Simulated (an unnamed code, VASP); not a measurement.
# MoS2: VASP beside the unnamed code, part 2 of 2

One calculation is typed for both programs; each brings its own data sets. How far apart do they land? The cell is taken from a series of runs on this material, whose earlier steps may have relaxed, scaled, displaced or heated it; both programs get it as it stands.

VASP 6.6.1 and the unnamed code.

So far: The structure; the unnamed code: single point, PBE, pair 1; VASP: single point, PBE, pair 1; Side by side; VASP: single point, PBE, pair 2; the unnamed code: single point, PBE, pair 2.

### 8. VASP: single point, PBE, spin-orbit coupling

Level of this step: PBE, spin-orbit coupling, no spin polarisation; plane waves and PAW (Mo_sv, S) (VASP).

With cell and atoms fixed, the geometry can't cause a difference; cores, projectors, grids and the points listed under the comparison can.

The input, INCAR:

```
SYSTEM = MoS2
PREC = Accurate
ENCUT = 400
EDIFF = 1E-06
NELM = 200
ISMEAR = -1
SIGMA = 0.02
LREAL = .FALSE.
ALGO = Normal
GGA = PE
LNONCOLLINEAR = .TRUE.
MAGMOM = 0 0 0 0 0 0 0 0 0
NBANDS = 38
GGA_COMPAT = .FALSE.
LASPH = .TRUE.
LSORBIT = .TRUE.
LMAXMIX = 4
LORBIT = 11
LWAVE = .FALSE.
LCHARG = .FALSE.
ISIF = 2
LDIPOL = .TRUE.
IDIPOL = 3
DIPOL = 0.5 0.5 0.5
LVHAR = .TRUE.
EFERMI = MIDGAP
NELMDL = -8
KPAR = 2
```

The input, POSCAR:

```
MoS2
1.0
    3.1851833438      0.0000000000      0.0000000000
   -1.5925916719      2.7584496915      0.0000000000
    0.0000000000      0.0000000000     29.5000000000
Mo S
1 2
Direct
    0.3333333333      0.6666666667      0.5000000000
    0.6666666666      0.3333333334      0.5529690683
    0.6666666666      0.3333333334      0.4470309317
```

The input, KPOINTS:

```
Automatic mesh
0
Gamma
12 12 1
0 0 0
```

The projector-augmented-wave data sets are Mo_sv and S (PBE family, release 64).

Command:

```console
$ mpirun -np 2 vasp_ncl
```

Numbers of over 12 decimals in the logs are rounded to 6 here.

What it wrote:

```text
[... set-up lines as in an earlier step ...]
 entering main loop
       N       E                     dE             d eps       ncg     rms          rms(c)
DAV:   1     0.194385432205E+03    0.19439E+03   -0.10976E+04  2980   0.843E+02
DAV:   2    -0.343764629738E+01   -0.19782E+03   -0.19011E+03  3326   0.229E+02
DAV:   3    -0.230267539287E+02   -0.19589E+02   -0.19417E+02  3112   0.683E+01
DAV:   4    -0.234625955492E+02   -0.43584E+00   -0.43244E+00  2864   0.112E+01
[...]
DAV:  26    -0.219476664499E+02   -0.32780E-05   -0.73713E-08  1964   0.845E-04    0.258E-04
DAV:  27    -0.219476681273E+02   -0.16774E-05   -0.28667E-08  1748   0.495E-04    0.398E-04
DAV:  28    -0.219476690975E+02   -0.97016E-06   -0.13106E-08  1680   0.376E-04
   1 F= -.21947669E+02 E0= -.21947669E+02  d E =-.917108E-19  mag=     0.0000    -0.0000    -0.0000
```

Parts of OUTCAR (step 8):

```text
  Total       -0.1354321     -0.1354321     -0.1472287      0.0000000     -0.0000000     -0.0000000
  in kB       -0.8371645     -0.8371645     -0.9100844      0.0000000     -0.0000000     -0.0000000
  external PRESSURE =      -0.8614711 kB  Pullay stress =       0.0000000 kB

 POSITION                                       TOTAL-FORCE (eV/Angst)
 -----------------------------------------------------------------------------------
     -0.00000      1.83897     14.75000         0.000000     -0.000000      0.000000
      1.59259      0.91948     16.31259        -0.000000      0.000000     -0.007383
      1.59259      0.91948     13.18741         0.000000      0.000000      0.007383
 -----------------------------------------------------------------------------------
    total drift:                                0.000000     -0.000000      0.000000

  FREE ENERGIE OF THE ION-ELECTRON SYSTEM (eV)
  ---------------------------------------------------
  free  energy   TOTEN  =       -21.9476690975 eV

  energy  without entropy=      -21.9476690975  energy(sigma->0) =      -21.94766910

 magnetization (x)
# of ion       s       p       d       tot
------------------------------------------
    1        0.000  -0.000  -0.000  -0.000
    2        0.000  -0.000   0.000  -0.000
    3        0.000   0.000   0.000   0.000
--------------------------------------------------
tot          0.000   0.000  -0.000   0.000

 magnetization (y)
# of ion       s       p       d       tot
------------------------------------------
    1        0.000   0.000  -0.000  -0.000
    2        0.000   0.000   0.000   0.000
    3        0.000   0.000   0.000   0.000
--------------------------------------------------
tot          0.000   0.000  -0.000  -0.000

 magnetization (z)
# of ion       s       p       d       tot
------------------------------------------
    1        0.000   0.000   0.000   0.000
    2        0.000   0.000   0.000   0.000
    3       -0.000   0.000   0.000   0.000
--------------------------------------------------
tot         -0.000   0.000   0.000   0.000

[... 1 part as in an earlier step ...]

[... 2 further parts left out ...]
[key lines of the parts left out:]
E-fermi :  -2.4230
```

### 9. The unnamed code: single point, PBE, spin-orbit coupling

The same cell, functional, mesh and smearing now go to the unnamed code, which takes its cutoff from its data sets.

The cell is taken from a series of runs on this material, whose earlier steps may have relaxed, scaled, displaced or heated it; both programs get it as it stands.

The input, input.yaml:

```yaml
crystal:
  lattice:
    - [3.1851833438, 0.0, 0.0]
    - [-1.5925916719, 2.7584496915, 0.0]
    - [0.0, 0.0, 29.5]
  atoms:
    - { symbol: Mo, position: [0.3333333333, 0.6666666667, 0.5] }
    - { symbol: S, position: [0.6666666667, 0.3333333333, 0.5529690683] }
    - { symbol: S, position: [0.6666666667, 0.3333333333, 0.4470309317] }
  periodic: [true, true, false]
kpoints:
  mp_grid: { grid: [12, 12, 1] }
  band_path:
    path:
      - [0, 0, 0]
      - [0.5, 0, 0]
      - [0.3333333333333, 0.3333333333333, 0]
      - [0, 0, 0]
    npoints: 10
hamiltonian:
  xc: pbe
scf:
  occupations: { method: fermi_dirac, width: 0.02 }
  n_extra_bands: 10
magnetization:
  noncollinear: true
  spin_orbit: true
output:
  eigenvalues: true
```

Command:

```console
$ dft run input.yaml --threads 12 --pin off --max-ram 27648MiB --backend cpu --events-out ev --progress --plain --runs-dir out
```

What it wrote:

```text
[...]
non-collinear run that drives no moment, with spin-orbit: no starting moment large enough to seed its density (crystal.atoms[].spin), no starting occupations that ask for one, no magnetisation constraint and no magnetic field, so the semilocal B_xc is pinned to zero
Crystal: 3 atoms, lattice volume = 259.192 Å³
Basis set: ecut = 420 eV, 5127 PW (Γ)
[...]
k-point 0: bands = [... 22 lower, -7.4042, -7.4042, -5.9346, -5.9346, -3.2305, -3.2305, -3.1511, -3.1511, ... 6 higher]
  k-point 1: bands = [... 22 lower, -7.1085, -7.1085, -5.9873, -5.9873, -3.3306, -3.3306, -3.2119, -3.2119, ... 6 higher]
  k-point 2: bands = [... 22 lower, -7.0169, -7.0169, -6.2230, -6.2230, -3.6490, -3.6490, -3.3761, -3.3761, ... 6 higher]
  k-point 18: bands = [... 22 lower, -8.0936, -8.0699, -6.0334, -5.8844, -4.2898, -4.2868, -2.8951, -2.8638, ... 6 higher]
[key lines of the parts left out:]
SCF converged after 9 iterations
Magnetization: |M| = 0.0000 μB,  M = (+0.0000, +0.0000, +0.0000) μB
Free energy (F): -6763.994504 eV
Fermi energy:    -5.092229 eV
```

Wall time 6 s (12 threads of Intel Xeon 6975P-C (Granite Rapids), shared host); peak memory 2.2 GiB.

### 10. Differences

What differs besides the data sets and the points named for the pairs above, as far as they apply: spin-orbit coupling enters by fully relativistic files in the unnamed code and inside the spheres in VASP. Total energies have different zeros and are not compared.

Compared:

```tsv
quantity	unnamed code	VASP	difference
gap on the k mesh (eV)	1.595	1.598	-0.004
```

A gap on the mesh is an upper bound, since the band edges may lie between its points. Where the cell holds vacuum, a pressure given here is an average over it and none of the material.

### 11. Results

```json
{
 "difference in gap on the k mesh (single point, PBE, pair 1)": "-0.012 eV",
 "difference in gap on the k mesh (single point, PBE, pair 2)": "-0.012 eV",
 "difference in gap on the k mesh (single point, PBE, spin-orbit coupling)": "-0.0037 eV"
}
```

The difference in gap on the k mesh is -0.012 eV (single point, PBE, pair 1), within the 0.08 eV picked in this series as the mark of a large difference. Pairs 1 and 2 hold one cell, so they aren't independent. How closely two codes agree says nothing of how well the functional describes the real material.

[Lines on the potential files, build, host, timing and source positions are cut from VASP's logs without a mark.]

[Logs are printed without paths, hosts, clocks, repeated set-up lines and the standing remarks that a program may print on its own settings, such as how far it seeks lower states.]

[Hosts, paths, dates, database ids (printed as entryN), source tags and the programs' standing remarks are cut or masked in the printed files.]

[VASP runs that did not converge can be left out without a line of their own.]
